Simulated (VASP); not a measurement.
Given:

```yaml
crystal:
  lattice:
    - [0.00000, 2.61163, 2.61163]
    - [2.61163, 0.00000, 2.61163]
    - [2.61163, 2.61163, 0.00000]
  atoms:
    - { symbol: Mg, position: [0.00000, 0.00000, 0.00000] }
    - { symbol: S, position: [0.50000, 0.50000, 0.50000] }
```

The numbers are results of PBE GGA, VASP's PBE PAW potentials (set 64) (plane waves; VASP), not measurements. Numerical set-up: 480 eV cut-off, 8×8×8 Γ-centred mesh, Gaussian smearing of 0.050 eV, potentials Mg S.

Each row applies one change to this cell, which was relaxed at other settings and keeps the small stress of the first row; at a fixed cut-off the stress holds a Pulay part, so it need not integrate to ΔE exactly. Stress is in GPa, positive when the cell is compressed; gaps are those on the k-mesh, and 0.00 means metallic.

| change | ΔE (meV/atom) | σxx | σyy | σzz | largest shear component, with its sign (GPa) | largest force (eV/Å) | gap (eV) |
|---|---|---|---|---|---|---|---|
| none | 0.0 | -0.02 | -0.02 | -0.02 | 0.00 | 0.000 | 2.75 |
| isotropic strain of +0.5 % | 0.9 | -1.11 | -1.11 | -1.11 | 0.00 | 0.000 | 2.72 |
| shear strain γ_yz = -1.5 % | 0.7 | -0.03 | -0.01 | -0.01 | 0.81 | 0.000 | 2.67 |
| isotropic strain of +4.0 % | (withheld) | (withheld) | (withheld) | (withheld) | (withheld) | (withheld) | (withheld) |
| shear strain γ_xz = -0.5 % | 0.1 | -0.02 | -0.02 | -0.02 | 0.27 | 0.000 | 2.73 |
| atom 1 (Mg) moved by -0.075 Å along x | 3.7 | 0.60 | -0.07 | -0.07 | 0.00 | 0.202 | 2.75 |
| biaxial strain of +3.0 % in the xz plane | 16.2 | -4.52 | -2.40 | -4.52 | 0.00 | 0.000 | 2.50 |
| isotropic strain of +1.5 % | (withheld) | (withheld) | (withheld) | (withheld) | (withheld) | (withheld) | (withheld) |
| isotropic strain of -2.0 % | 16.0 | 5.10 | 5.10 | 5.10 | 0.00 | 0.000 | 2.88 |

Question: Complete the blanks.

Answer: 
- isotropic strain of +1.5 %, ΔE (meV/atom): 7.9
- isotropic strain of +1.5 %, σxx: -3.06
- isotropic strain of +1.5 %, σyy: -3.06
- isotropic strain of +1.5 %, σzz: -3.06
- isotropic strain of +1.5 %, largest shear component, with its sign (GPa): 0.00
- isotropic strain of +1.5 %, largest force (eV/Å): 0.000
- isotropic strain of +1.5 %, gap (eV): 2.65
- isotropic strain of +4.0 %, ΔE (meV/atom): 52.7
- isotropic strain of +4.0 %, σxx: -6.92
- isotropic strain of +4.0 %, σyy: -6.92
- isotropic strain of +4.0 %, σzz: -6.92
- isotropic strain of +4.0 %, largest shear component, with its sign (GPa): 0.00
- isotropic strain of +4.0 %, largest force (eV/Å): 0.000
- isotropic strain of +4.0 %, gap (eV): 2.48

Failed runs are left out, and for metals the shear rows, which the mesh's noise covers.

The compound is MgS in the rock salt structure.
